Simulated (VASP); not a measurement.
# Zr12C (a cell with a defect) in VASP: molecular dynamics with PBE+D3(BJ)

Aim: the molecular dynamics of Zr12C (a cell with a defect) with PBE+D3(BJ).

Everything below comes from runs of VASP 6.6.1. Logs are shortened: lines on timing, memory, paths and dates and some standing lists are left out, and cuts for length are marked.

## 1. The cell of the first run

The cell holds a defect, 13 atoms: a = 6.460 Å, b = 9.690 Å, c = 5.145 Å, α = 90.00°, β = 90.00°, γ = 120.00°.

## 2. Molecular dynamics, PBE+D3(BJ)

INCAR

```
SYSTEM = Zr12C
  PREC = Accurate
  ENCUT = 520
  EDIFF = 1E-5
  ISMEAR = -1
  SIGMA = 0.1
  LREAL = .False.
  LASPH = .True.
  NELM = 80
  ALGO = Normal
  ISIF = 2
  LWAVE = .False.
  LCHARG = .False.
  GGA = PE
  IVDW = 12
  IBRION = 0
  NSW = 40
  POTIM = 1.0
  TEBEG = 1260.0
  TEEND = 1260.0
  ISYM = 0
  NELMIN = 4
  RANDOM_SEED = 302006 0 0
  MDALGO = 3
  LANGEVIN_GAMMA = 50 50
  KPAR = 4
```

KPOINTS

```
Automatic mesh
0
Gamma
  3 2 3
  0 0 0
```

POSCAR

```
Zr12C
1.0
    6.4600000000      0.0000000000      0.0000000000
   -4.8450000000      8.3917860000      0.0000000000
    0.0000000000      0.0000000000      5.1453900000
Zr C
12 1
Direct
   -0.0729238000     -0.0412250400      0.0683089300
    0.1626717200      0.2245373400      0.4796379700
    0.0103958100      0.3101967100     -0.0398298200
    0.1780173700      0.5578351200      0.4755145000
    0.0047750900      0.6748793300     -0.0333520700
    0.1931373700      0.9164934300      0.5253905300
    0.5296849700      0.0069623300      0.0082045100
    0.6378120000      0.2208500400      0.4891896200
    0.5052991800      0.3395617900      0.0039708200
    0.6790489200      0.5684329900      0.4769050200
    0.4812203100      0.6578612200     -0.0087565500
    0.6802832500      0.8960258300      0.5591833700
    0.3158876400      0.4453481200      0.7085005800
```

Potentials or basis: VASP PAW PBE potentials, release 64 (Zr_sv, C).

Run with:

```console
> cat potpaw_PBE.64/Zr_sv/POTCAR potpaw_PBE.64/C/POTCAR > POTCAR
> mpirun -np 4 vasp_std > vasp.out
```

OUTCAR:

```text
SYSTEM = Zr12C
   PREC = Accurate
   ENCUT = 520
   EDIFF = 1E-5
   ISMEAR = -1
   LREAL = .False.
   LASPH = .True.
   NELM = 80
   ISIF = 2
   GGA = PE
   IVDW = 12
   IBRION = 0
   NSW = 40
   POTIM = 1.0
   TEBEG = 1260.0
   ISYM = 0
   NELMIN = 4
 IVDW          = 12

 ion  position               nearest neighbor table
   1  0.927  0.959  0.068-   7 2.85  12 2.88  11 2.93  12 2.97   6 3.06   5 3.08   2 3.08   3 3.22
                             6 3.41   7 3.69   9 3.73   2 3.77
   2  0.163  0.225  0.480-  13 2.20   3 2.93   1 3.08   8 3.09   6 3.10   3 3.10   9 3.11  12 3.18
                             4 3.18   9 3.31  10 3.33   8 3.37   1 3.77
   3  0.010  0.310  0.960-  13 2.17   2 2.93   7 3.04   9 3.07   2 3.10   8 3.21   1 3.22  11 3.22
                             4 3.25   4 3.37   9 3.42   8 3.45   5 3.55
   4  0.178  0.558  0.476-  13 2.10  11 3.01  11 3.15   2 3.18  10 3.19   5 3.19   3 3.25   5 3.27
                            10 3.28  12 3.29   3 3.37   8 3.38   6 3.44
   5  0.005  0.675  0.967-   6 3.04   1 3.08  10 3.11  11 3.17   4 3.19  10 3.20   9 3.24   4 3.27
                            11 3.31   7 3.31   6 3.52   3 3.55
   6  0.193  0.916  0.525-   8 2.92   5 3.04   1 3.06   2 3.10   7 3.12  12 3.22  12 3.26   7 3.27
                            10 3.36   1 3.41   4 3.44   5 3.52
   7  0.530  0.007  0.008-   1 2.85  12 2.91   3 3.04   8 3.08   6 3.12   8 3.24  11 3.24   6 3.27
                             9 3.30   5 3.31  12 3.34   1 3.69
   8  0.638  0.221  0.489-   6 2.92   9 3.05   7 3.08   2 3.09   9 3.17   3 3.21   7 3.24  10 3.24
                            12 3.31   2 3.37   4 3.38   3 3.45
   9  0.505  0.340  0.004-  13 2.47   8 3.05   3 3.07  10 3.10   2 3.11  11 3.17   8 3.17   5 3.24
                             7 3.30   2 3.31  10 3.32   3 3.42   1 3.73
  10  0.679  0.568  0.477-  13 2.36   9 3.10   5 3.11  11 3.12   4 3.19   5 3.20  12 3.20  11 3.24
                             8 3.24   4 3.28   9 3.32   2 3.33   6 3.36
  11  0.481  0.658  0.991-  13 2.30   1 2.93  12 2.99   4 3.01  10 3.12   4 3.15   9 3.17   5 3.17
                             3 3.22   7 3.24  10 3.24   5 3.31  12 3.54
  12  0.680  0.896  0.559-   1 2.88   7 2.91   1 2.97  11 2.99   2 3.18  10 3.20   6 3.22   6 3.26
                             4 3.29   8 3.31   7 3.34  11 3.54
  13  0.316  0.445  0.709-   4 2.10   3 2.17   2 2.20  11 2.30  10 2.36   9 2.47

IMPORTANT INFORMATION: All symmetrisations will be switched off!
NOSYMM: (Re-)initialisation of all symmetry stuff for point group C_1.

----------------------------------------------------------------------------------------

                                     Primitive cell

  volume of cell :     278.9364

  direct lattice vectors                    reciprocal lattice vectors
     6.460000000  0.000000000  0.000000000     0.154798762  0.089373108  0.000000000
    -4.845000000  8.391786000  0.000000000     0.000000000  0.119164145  0.000000000
     0.000000000  0.000000000  5.145390000     0.000000000  0.000000000  0.194348728

  length of vectors
     6.460000000  9.689999859  5.145390000     0.178746214  0.119164145  0.194348728

  position of ions in fractional coordinates (direct lattice)
     0.927076200  0.958774960  0.068308930
     0.162671720  0.224537340  0.479637970
     0.010395810  0.310196710  0.960170180
     0.178017370  0.557835120  0.475514500
     0.004775090  0.674879330  0.966647930
     0.193137370  0.916493430  0.525390530
     0.529684970  0.006962330  0.008204510
     0.637812000  0.220850040  0.489189620
     0.505299180  0.339561790  0.003970820
     0.679048920  0.568432990  0.476905020
     0.481220310  0.657861220  0.991243450
     0.680283250  0.896025830  0.559183370
     0.315887640  0.445348120  0.708500580

  ion indices of the primitive-cell ions
   primitive index   ion index
                 1           1
                 2           2
                 3           3
                 4           4
                 5           5
                 6           6
                 7           7
                 8           8
                 9           9
                10          10
                11          11
                12          12
                13          13

----------------------------------------------------------------------------------------

 KPOINTS: Automatic mesh

Automatic generation of k-mesh.
 Grid dimensions read from file:
 generate k-points for:    3    2    3

 Generating k-lattice:

  Cartesian coordinates                     Fractional coordinates (reciprocal lattice)
     0.051599587  0.029791036  0.000000000     0.333333333  0.000000000  0.000000000
     0.000000000  0.059582072  0.000000000     0.000000000  0.500000000  0.000000000
     0.000000000  0.000000000  0.064782909     0.000000000  0.000000000  0.333333333

  Length of vectors
     0.059582071  0.059582072  0.064782909

  Shift w.r.t. Gamma in fractional coordinates (k-lattice)
     0.000000000  0.000000000  0.000000000

 -----------------------------------------------------------------------------
|                                                                             |
|           W    W    AA    RRRRR   N    N  II  N    N   GGGG   !!!           |
|           W    W   A  A   R    R  NN   N  II  NN   N  G    G  !!!           |
|           W    W  A    A  R    R  N N  N  II  N N  N  G       !!!           |
|           W WW W  AAAAAA  RRRRR   N  N N  II  N  N N  G  GGG   !            |
|           WW  WW  A    A  R   R   N   NN  II  N   NN  G    G                |
|           W    W  A    A  R    R  N    N  II  N    N   GGGG   !!!           |
|                                                                             |
|     Your reciprocal lattice and k-lattice belong to different lattice       |
|     classes:                                                                |
|                                                                             |
|        The reciprocal lattice is simple monoclinic,                         |
|        whereas your k-lattice is hexagonal.                                 |
|                                                                             |
|     Results are often still useful ...                                      |
|                                                                             |
 -----------------------------------------------------------------------------

 Subroutine IBZKPT returns following result:
 ===========================================

 Found     10 irreducible k-points:

 Following reciprocal coordinates:
            Coordinates               Weight
  0.000000  0.000000  0.000000      1.000000
  0.333333  0.000000  0.000000      2.000000
  0.000000  0.500000  0.000000      1.000000
  0.333333  0.500000  0.000000      2.000000
  0.000000  0.000000  0.333333      2.000000
  0.333333  0.000000  0.333333      2.000000
 -0.333333  0.000000  0.333333      2.000000
  0.000000  0.500000  0.333333      2.000000
  0.333333  0.500000  0.333333      2.000000
 -0.333333  0.500000  0.333333      2.000000
   k-points           NKPTS =     10   k-points in BZ     NKDIM =     10   number of bands    NBANDS=     88
   number of dos      NEDOS =    301   number of ions     NIONS =     13
   total plane-waves  NPLWV = 138240
   dimension x,y,z NGX =    48 NGY =   72 NGZ =   40
   dimension x,y,z NGXF=    96 NGYF=  144 NGZF=   80
   ions per type =              12   1
   NGX,Y,Z   is equivalent  to a cutoff of  12.35, 12.35, 12.92 a.u.
   NGXF,Y,Z  is equivalent  to a cutoff of  24.71, 24.71, 25.85 a.u.
 SYSTEM =  Zr12C
   PREC   = accura    normal or accurate (medium, high low for compatibility)
   ISTART =      0    job   : 0-new  1-cont  2-samecut
   ICHARG =      2    charge: 1-file 2-atom 10-const
   ISPIN  =      1    spin polarized calculation?
   LNONCOLLINEAR =      F non collinear calculations
   LSORBIT =      F    spin-orbit coupling
   LASPH  =      T    aspherical Exc in radial PAW
   ENCUT  =  520.0 eV  38.22 Ry    6.18 a.u.  12.01 18.02  9.57*2*pi/ulx,y,z
   NELM   =     80;   NELMIN=  4; NELMDL= -5     # of ELM steps
   EDIFF  = 0.1E-04   stopping-criterion for ELM
   LREAL  =      F    real-space projection
   EDIFFG = 0.1E-03   stopping-criterion for IOM
   NSW    =     40    number of steps for IOM
   IBRION =      0    ionic relax: 0-MD 1-quasi-New 2-CG
   NFREE  =      0    steps in history (QN), initial steepest desc. (CG)
   ISIF   =      2    stress and relaxation
   ISYM   =      0    0-nonsym 1-usesym 2-fastsym
   POTIM  = 1.0000    time-step for ionic-motion
   TEBEG  = 1260.0;   TEEND  =1260.0 temperature during run
   PSTRESS=    0.0 pullay stress
   NELECT =     148.0000    total number of electrons
   NUPDOWN=      -1.0000    fix difference up-down
   EMIN   =  10.00;   EMAX   =-10.00  energy-range for DOS
   EFERMI =   0.00;   METHOD = LEGACY
   ISMEAR =    -1;   SIGMA  =   0.10  broadening in eV -4-tet -1-fermi 0-gaus
   EFERMI_NEDOS =   21; number of points for ismear=-14 and -15
   IALGO  =     38    algorithm
   IMIX   =      4    mixing-type and parameters
     AMIX     =   0.40;   BMIX     =  1.00
     AMIX_MAG =   1.60;   BMIX_MAG =  1.00
  volume/ion in A,a.u.               =      21.46       144.80
  Fermi-wavevector in a.u.,A,eV,Ry     =   1.325339  2.504528 23.898955  1.756524
  Thomas-Fermi vector in A             =   2.454807
   LORBIT       =      0    0 simple, 1 ext, 2 COOP (PROOUT), +10 PAW based schemes
   GGA     = PE    functional components
   LHFCALC =     F    Hartree Fock is set to
   AEXX    =    0.0000 exact exchange contribution
   IVDW    =    12    specifies the selected vdW correction
   LEPSILON=     F    determine dielectric tensor
   LRPA    =     F    only Hartree local field effects (RPA)
 molecular dynamics for ions
 non-spin polarized calculation
  energy-cutoff  :      520.00
  volume of cell :      278.94
 maximum number of plane-waves:      7545
   NGX = 25   NGY = 37   NGZ = 19

--------------------------------------- Ionic step        1  -------------------------------------------

 number of electron     148.0000000 magnetization

 Free energy of the ion-electron system (eV)
  ---------------------------------------------------
  ext. energy  EPLUGINS =         0.00000000
  ---------------------------------------------------
  free energy    TOTEN  =      -111.26335082 eV

  energy without entropy =     -110.74270585  energy(sigma->0) =     -111.00302834

------------------------ aborting loop because EDIFF is reached ----------------------------------------

 Edisp (eV)   -6.67750

 E8    (eV) :    -3.3940
[... 164 lines left out ...]
  ENERGY OF THE ELECTRON-ION-THERMOSTAT SYSTEM (eV)
  ---------------------------------------------------
% ion-electron   TOTEN  =      -117.922533  see above
  kinetic energy EKIN   =         2.296893
  kin. lattice  EKIN_LAT=         0.000000  (temperature 1366.88 K)
  nose potential ES     =         0.000000
  nose kinetic   EPS    =         0.000000
  ---------------------------------------------------
  total energy   ETOTAL =      -115.625640 eV

[... ionic steps 4 to 37 ...]

--------------------------------------- Ionic step       38  -------------------------------------------

 number of electron     148.0000000 magnetization

------------------------ aborting loop because EDIFF is reached ----------------------------------------
[... 117 lines left out ...]
--------------------------------------- Ionic step       40  -------------------------------------------

 number of electron     148.0000000 magnetization

 Free energy of the ion-electron system (eV)
  ---------------------------------------------------
  ext. energy  EPLUGINS =         0.00000000
  ---------------------------------------------------
  free energy    TOTEN  =      -111.45788589 eV

  energy without entropy =     -110.94988739  energy(sigma->0) =     -111.20388664

 E-fermi :   9.0248     XC(G=0): -11.2017

 val. band max:        9.0206703567   @ k =   0.3333   0.5000   0.0000
 cond. band min:       9.0249088771   @ k =   0.0000   0.5000   0.0000
 fundamental gap:      0.0042385204
 Fermi energy:         9.0248457132

 k-point     1 :       0.0000    0.0000    0.0000
  band No.  band energies     occupation
      1     -39.6305      2.00000
      2     -39.5608      2.00000
      3     -39.5251      2.00000
      4     -39.4903      2.00000
      5     -39.4742      2.00000
      6     -39.4557      2.00000
[... 879 lines left out ...]
     85      10.1434      0.00003
     86      10.2698      0.00001
 [bands above 86 left out]

------------------------ aborting loop because EDIFF is reached ----------------------------------------

 Edisp (eV)   -6.67887

 E8    (eV) :    -3.3946
[... 42 lines left out ...]
  ENERGY OF THE ELECTRON-ION-THERMOSTAT SYSTEM (eV)
  ---------------------------------------------------
% ion-electron   TOTEN  =      -118.136753  see above
  kinetic energy EKIN   =         1.273366
  kin. lattice  EKIN_LAT=         0.000000  (temperature  757.78 K)
  nose potential ES     =         0.000000
  nose kinetic   EPS    =         0.000000
  ---------------------------------------------------
  total energy   ETOTAL =      -116.863386 eV
```

It took 17 min on 4 MPI ranks of Intel Xeon 6975P-C (Granite Rapids), shared host; peak memory 0.72 GiB.

What came out:

```
Dispersion energy per atom : -0.514 eV
```

Step by step:
| step | potential energy change (eV) | largest force (eV/Å) | pressure (GPa) | volume (Å³) | temperature (K) |
| --- | --- | --- | --- | --- | --- |
| 1 | 0.0000 | 2.4837 | 1.15 | 278.94 | 1222 |
| 2 | 0.0045 | 2.5382 | 1.18 | 278.94 | 1253 |
| 3 | 0.0183 | 2.6028 | 1.20 | 278.94 | 1367 |
| 4 | 0.0207 | 2.6174 | 1.20 | 278.94 | 1389 |
| 5 | 0.0143 | 2.5655 | 1.17 | 278.94 | 1424 |
| 6 | 0.0029 | 2.5017 | 1.15 | 278.94 | 1471 |
| 7 | -0.0111 | 2.4405 | 1.13 | 278.94 | 1475 |
| 8 | -0.0210 | 2.4334 | 1.10 | 278.94 | 1451 |
| 9 | -0.0325 | 2.4194 | 1.06 | 278.94 | 1391 |
| 10 | -0.0468 | 2.3984 | 1.02 | 278.94 | 1261 |
| 11 | -0.0641 | 2.3643 | 0.96 | 278.94 | 1233 |
| 12 | -0.0768 | 2.3879 | 0.91 | 278.94 | 1388 |
| 13 | -0.0767 | 2.4578 | 0.89 | 278.94 | 1509 |
| 14 | -0.0800 | 2.5391 | 0.86 | 278.94 | 1646 |
| 15 | -0.0888 | 2.5946 | 0.83 | 278.94 | 1709 |
| 16 | -0.1115 | 2.5378 | 0.79 | 278.94 | 1624 |
| 17 | -0.1374 | 2.4522 | 0.75 | 278.94 | 1629 |
| 18 | -0.1591 | 2.3522 | 0.73 | 278.94 | 1613 |
| 19 | -0.1768 | 2.3045 | 0.71 | 278.94 | 1388 |
| 20 | -0.1823 | 2.3217 | 0.69 | 278.94 | 1291 |
| 21 | -0.1951 | 2.2926 | 0.66 | 278.94 | 1240 |
| 22 | -0.2065 | 2.2276 | 0.60 | 278.94 | 1120 |
| 23 | -0.2224 | 2.1365 | 0.55 | 278.94 | 1090 |
| 24 | -0.2387 | 2.0294 | 0.48 | 278.94 | 1095 |
| 25 | -0.2395 | 1.9617 | 0.44 | 278.94 | 1157 |
| 26 | -0.2400 | 1.8952 | 0.39 | 278.94 | 1249 |
| 27 | -0.2341 | 1.9021 | 0.37 | 278.94 | 1184 |
| 28 | -0.2309 | 1.8775 | 0.36 | 278.94 | 1078 |
| 29 | -0.2313 | 1.8320 | 0.35 | 278.94 | 928 |
| 30 | -0.2177 | 1.8164 | 0.36 | 278.94 | 812 |
| 31 | -0.2160 | 1.7783 | 0.35 | 278.94 | 737 |
| 32 | -0.2097 | 1.8220 | 0.37 | 278.94 | 667 |
| 33 | -0.2098 | 1.8585 | 0.39 | 278.94 | 720 |
| 34 | -0.2090 | 1.9019 | 0.42 | 278.94 | 800 |
| 35 | -0.2005 | 1.9280 | 0.45 | 278.94 | 879 |
| 36 | -0.1857 | 1.9482 | 0.49 | 278.94 | 834 |
| 37 | -0.1839 | 1.9612 | 0.50 | 278.94 | 799 |
| 38 | -0.1803 | 1.9888 | 0.51 | 278.94 | 774 |
| 39 | -0.1893 | 2.0900 | 0.51 | 278.94 | 745 |
| 40 | -0.1959 | 2.1783 | 0.50 | 278.94 | 758 |

Caveat: the k points lie up to 0.41 Å⁻¹ apart.
